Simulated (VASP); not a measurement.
# TiAs (Pm-3m) in VASP: a series of runs, part 2 of 2

VASP 6.6.1.

**3. Relaxation of cell and atoms, PBE-based screened hybrid with 25 % exact exchange**

This run uses another cell than the first one, of 16.30 Å³/atom.

File POSCAR:

```
TiAs
1.0
    3.1946100000      0.0000000000      0.0000000000
    0.0000000000      3.1946100000      0.0000000000
    0.0000000000      0.0000000000      3.1946100000
Ti As
1 1
Direct
    0.5000000000      0.5000000000      0.5000000000
    0.0000000000      0.0000000000      0.0000000000
```

File INCAR.step1:

```
PREC     = Accurate       # precision mode
ENCUT    = 600            # plane-wave cutoff, eV
EDIFF    = 1E-5           # SCF threshold, eV
ISMEAR   = -1             # smearing method
SIGMA    = 0.05           # smearing width, eV
LREAL    = F              # projectors in reciprocal space
LASPH    = T              # aspherical terms in the spheres
NELM     = 100            # most SCF steps
ALGO     = Normal         # electronic algorithm
LWAVE    = T              # write WAVECAR
LCHARG   = F              # write CHGCAR
GGA      = PE             # functional
NBANDS   = 16             # bands
```

File INCAR.step2:

```
PREC     = Accurate       # precision mode
ENCUT    = 600            # plane-wave cutoff, eV
EDIFF    = 1E-7           # SCF threshold, eV
ISMEAR   = -1             # smearing method
SIGMA    = 0.05           # smearing width, eV
LREAL    = F              # projectors in reciprocal space
LASPH    = T              # aspherical terms in the spheres
NELM     = 100            # most SCF steps
ALGO     = Normal         # electronic algorithm
ISIF     = 3              # what is computed and relaxed
LWAVE    = F              # write WAVECAR
LCHARG   = F              # write CHGCAR
GGA      = PE             # functional
LHFCALC  = T              # exact exchange
AEXX     = 0.25           # exact-exchange fraction
HFSCREEN = 0.3            # screening, 1/A
PRECFOCK = Normal       
IBRION   = 2              # ionic algorithm
NSW      = 60             # ionic steps
EDIFFG   = -0.01          # ionic threshold
ISTART   = 1
```

File KPOINTS:

```
Automatic mesh
0
Gamma
  4 4 4
```

Potentials or basis: VASP PAW PBE potentials, release 64 (Ti_sv, As).

The run is started by

```sh
$ cat potpaw_PBE.64/Ti_sv/POTCAR potpaw_PBE.64/As/POTCAR > POTCAR
$ cp INCAR.step1 INCAR
$ mpirun -np 1 vasp_std > vasp.out
$ cp INCAR.step2 INCAR
$ mpirun -np 1 vasp_std > vasp.out
```

OUTCAR:

```text
PREC = Accurate
   ENCUT = 600
   EDIFF = 1E-7
   ISMEAR = -1
   LREAL = F
   LASPH = T
   NELM = 100
   ISIF = 3
   GGA = PE
   LHFCALC = T
   AEXX = 0.25
   HFSCREEN = 0.3
   PRECFOCK = Normal
   IBRION = 2
   NSW = 60
   EDIFFG = -0.01
   ISTART = 1

 ion  position               nearest neighbor table
   1  0.500  0.500  0.500-   2 2.77   2 2.77   2 2.77   2 2.77   2 2.77   2 2.77   2 2.77   2 2.77

   2  0.000  0.000  0.000-   1 2.77   1 2.77   1 2.77   1 2.77   1 2.77   1 2.77   1 2.77   1 2.77

  LATTYP: Found a simple cubic cell.
 ALAT       =     3.1946100000

  Lattice vectors:

 A1 = (   3.1946100000,   0.0000000000,   0.0000000000)
 A2 = (   0.0000000000,   3.1946100000,   0.0000000000)
 A3 = (   0.0000000000,   0.0000000000,   3.1946100000)

Analysis of symmetry for initial positions (statically):
=====================================================================
 Subroutine PRICEL returns:
 Original cell was already a primitive cell.

 Routine SETGRP: Setting up the symmetry group for a
 simple cubic supercell.

 Subroutine GETGRP returns: Found 48 space group operations
 (whereof 48 operations were pure point group operations)
 out of a pool of 48 trial point group operations.

The static configuration has the point symmetry O_h .

Analysis of symmetry for dynamics (positions and initial velocities):
=====================================================================
 Subroutine PRICEL returns:
 Original cell was already a primitive cell.

 Routine SETGRP: Setting up the symmetry group for a
 simple cubic supercell.

 Subroutine GETGRP returns: Found 48 space group operations
 (whereof 48 operations were pure point group operations)
 out of a pool of 48 trial point group operations.

[... 101 lines left out ...]
   EFERMI_NEDOS =   21; number of points for ismear=-14 and -15
   IALGO  =     38    algorithm
   IMIX   =      1    mixing-type and parameters
     AMIX     =   0.40;   BMIX     =  1.00
     AMIX_MAG =   1.60;   BMIX_MAG =  1.00
  volume/ion in A,a.u.               =      16.30       110.01
  Fermi-wavevector in a.u.,A,eV,Ry     =   1.317670  2.490035 23.623169  1.736254
  Thomas-Fermi vector in A             =   2.447694
   LORBIT       =      0    0 simple, 1 ext, 2 COOP (PROOUT), +10 PAW based schemes
   GGA     = PE    functional components
   LHFCALC =     T    Hartree Fock is set to
   PRECFOCK=normal    Normal, Fast or Accurate (Low or Medium for compatibility)
   ENCUT4O =  -1.0   cutoff for four orbital integrals eV
   NKREDX  =     1    reduce k-point grid by
   NKREDY  =     1    reduce k-point grid by
   NKREDZ  =     1    reduce k-point grid by
   AEXX    =    0.2500 exact exchange contribution
   HFSCREEN=    0.3000 screening length (either q_TF or 0.3 A-1)
   HFSCREENC=   0.3000 screening length for correlation (either q_TF or 0.3 A-1)
   ENCUTFOCK=  -1.0 apply spherical cutoff to Coloumb kernel
   IVDW    =     0    specifies the selected vdW correction
   LEPSILON=     F    determine dielectric tensor
   LRPA    =     F    only Hartree local field effects (RPA)
 conjugate gradient relaxation of ions
 non-spin polarized calculation
  energy-cutoff  :      600.00
  volume of cell :       32.60
 maximum number of plane-waves:      1108
 NGX is ok and might be reduce to    28
  NGX = 20; NGY = 20; NGZ = 20

--------------------------------------- Ionic step        1  -------------------------------------------

 number of electron      17.0000003 magnetization

 Free energy of the ion-electron system (eV)
  ---------------------------------------------------
  ext. energy  EPLUGINS =         0.00000000
  ---------------------------------------------------
  free energy    TOTEN  =       -15.73717545 eV

  energy without entropy =      -15.72457840  energy(sigma->0) =      -15.73087692

------------------------ aborting loop because EDIFF is reached ----------------------------------------

  FORCE on cell =-STRESS in cart. coord.  units (eV):
  Direction    XX          YY          ZZ          XY          YZ          ZX
  --------------------------------------------------------------------------------------
  -------------------------------------------------------------------------------------
  Total       -0.5617240     -0.5617240     -0.5617240     -0.0000000     -0.0000000      0.0000000
  in kB      -27.6045064    -27.6045064    -27.6045064     -0.0000000     -0.0000000      0.0000000
  external PRESSURE =     -27.6045064 kB  Pullay stress =       0.0000000 kB
[... 59 lines left out ...]
--------------------------------------- Ionic step        3  -------------------------------------------

 number of electron      17.0000004 magnetization

 Free energy of the ion-electron system (eV)
  ---------------------------------------------------
  ext. energy  EPLUGINS =         0.00000000
  ---------------------------------------------------
  free energy    TOTEN  =       -15.74305185 eV

  energy without entropy =      -15.73122440  energy(sigma->0) =      -15.73713812

 E-fermi :   8.7176     XC(G=0):  -9.7632

 val. band max:        8.5991456905   @ k =   0.2500   0.2500   0.0000
 cond. band min:       8.7869340763   @ k =   0.5000   0.5000   0.2500
 fundamental gap:      0.1877883858
 Fermi energy:         8.7175988817

 k-point     1 :       0.0000    0.0000    0.0000
  band No.  band energies     occupation
      1     -52.8498      2.00000
      2     -27.4240      2.00000
      3     -27.4240      2.00000
      4     -27.4240      2.00000
      5      -6.0745      2.00000
      6       7.2474      2.00000
      7       7.2474      2.00000
      8       9.5301      0.00000
      9       9.5301      0.00000
     10       9.5301      0.00000
     11      11.0965      0.00000
     12      11.0965      0.00000
[... 162 lines left out ...]
  FREE ENERGIE OF THE ION-ELECTRON SYSTEM (eV)
  ---------------------------------------------------
  free  energy   TOTEN  =       -15.7430518466 eV

  energy  without entropy=      -15.7312243991  energy(sigma->0) =      -15.73713812

 reached required accuracy - stopping structural energy minimisation
```

OUTCAR.step1:

```text
PREC = Accurate
   ENCUT = 600
   EDIFF = 1E-5
   ISMEAR = -1
   LREAL = F
[... 395 lines left out ...]
      1.59730      1.59730      1.59730         0.000000      0.000000      0.000000
      0.00000      0.00000      0.00000         0.000000      0.000000      0.000000
 -----------------------------------------------------------------------------------
    total drift:                                0.000000      0.000000      0.000000

  FREE ENERGIE OF THE ION-ELECTRON SYSTEM (eV)
  ---------------------------------------------------
  free  energy   TOTEN  =       -13.6659317644 eV

  energy  without entropy=      -13.6518333190  energy(sigma->0) =      -13.65888254
```

OSZICAR.step1:

```text
N       E                     dE             d eps       ncg     rms          rms(c)
DAV:   1     0.142725515368E+03    0.14273E+03   -0.93137E+03   320   0.127E+03
DAV:   2    -0.397894438783E+01   -0.14670E+03   -0.14135E+03   336   0.348E+02
DAV:   3    -0.153554636726E+02   -0.11377E+02   -0.10766E+02   536   0.795E+01
DAV:   4    -0.157394367302E+02   -0.38397E+00   -0.38363E+00   360   0.116E+01
DAV:   5    -0.157459606463E+02   -0.65239E-02   -0.65219E-02   400   0.141E+00    0.103E+01
DAV:   6    -0.139858072660E+02    0.17602E+01   -0.66191E+00   344   0.323E+01    0.415E+00
DAV:   7    -0.136818250460E+02    0.30398E+00   -0.15085E+00   344   0.130E+01    0.204E+00
DAV:   8    -0.136802582592E+02    0.15668E-02   -0.15564E-01   400   0.379E+00    0.108E+00
DAV:   9    -0.136658024018E+02    0.14456E-01   -0.36758E-02   344   0.223E+00    0.203E-01
DAV:  10    -0.136659916455E+02   -0.18924E-03   -0.65594E-04   392   0.233E-01    0.114E-01
DAV:  11    -0.136659317708E+02    0.59875E-04   -0.27646E-04   376   0.191E-01    0.872E-03
DAV:  12    -0.136659317644E+02    0.63337E-08   -0.10354E-05   248   0.285E-02
   1 F= -.13665932E+02 E0= -.13658883E+02  d E =-.140984E-01
```

Wall time 24 min (1 thread of Intel Xeon Platinum 8259CL at 2.50GHz (Skylake/Cascade Lake), shared host); peak memory 0.28 GiB.

What came out:

* Free energy: -15.7431 eV
* Relaxed volume: 15.97 Å³/atom
* Relaxed cell: a = 3.173 Å, b = 3.173 Å, c = 3.173 Å, α = 90.00°, β = 90.00°, γ = 90.00°
* Space group after relaxing (to 0.1 Å): Pm-3m (No. 221)
* Energy gained by relaxing: 2.9 meV/atom
* Ionic steps: 3
* Pressure after relaxing: 0.0 GPa
* Band gap on the k mesh: zero (an odd number of electrons rules out a gap without spin polarisation)

Step by step:
```tsv
step	energy change (eV)	largest force (eV/Å)	pressure (GPa)	volume (Å³)
1	0.0000	0.0000	-2.76	32.60
2	-0.0004	0.0000	2.83	31.30
3	-0.0059	0.0000	0.04	31.93
```

Final structure:
```cif
data_structure
_symmetry_space_group_name_H-M 'P 1'
_symmetry_Int_Tables_number 1
_cell_length_a 3.1725
_cell_length_b 3.1725
_cell_length_c 3.1725
_cell_angle_alpha 90.000
_cell_angle_beta 90.000
_cell_angle_gamma 90.000
_cell_volume 31.93
loop_
_atom_site_label
_atom_site_type_symbol
_atom_site_fract_x
_atom_site_fract_y
_atom_site_fract_z
_atom_site_occupancy
Ti1 Ti 0.50000 0.50000 0.50000 1
As1 As 0.00000 0.00000 0.00000 1
```

Levels at points of the mesh, in eV from the Fermi level:
```csv
k point,band 5,band 6,band 7,band 8,band 9,band 10,band 11,band 12
"(0.00, 0.00, 0.00)",-14.79,-1.47,-1.47,0.81,0.81,0.81,2.38,2.38
"(0.50, 0.00, 0.00)",-12.51,-7.56,-1.10,-1.10,-0.56,2.63,3.32,6.52
"(0.50, 0.50, 0.00)",-11.43,-4.94,-4.94,-1.43,1.19,1.19,2.86,3.36
"(0.50, 0.50, 0.50)",-8.95,-5.39,-5.39,-5.39,3.42,3.42,3.43,3.43
```

Caveat: the k points lie up to 0.50 Å⁻¹ apart in the final cell, too coarse for converged energies and pressures of a metal; the PAW data sets were made with another functional, which shifts forces and pressure a little.

The gap in the log of VASP goes by the Fermi energy; the results here count the filled bands.